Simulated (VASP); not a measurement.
Data:

```
CELL_PARAMETERS angstrom
     -0.04905     2.45244     2.45244
      2.40339     0.00000     2.40339
      2.45244     2.45244    -0.04905
ATOMIC_POSITIONS crystal
  Y  0.00000 0.00000 0.00000
  N  0.50000 0.50000 0.50000
```

The numbers are results of PBE GGA, VASP's PBE PAW potentials (set 64) (plane waves; VASP), not measurements. Run with 600 eV cut-off, 8×8×8 Γ-centred mesh, Gaussian smearing of 0.050 eV, potentials Y_sv N.

### Question
What does the run give for the energy per atom (σ→0)?

### Answer

- energy per atom (σ→0): -9.105 eV/atom

Only differences to runs with the same potentials and settings are physical.

The compound is YN in the rock salt structure. This cell was strained or had an atom moved on purpose.
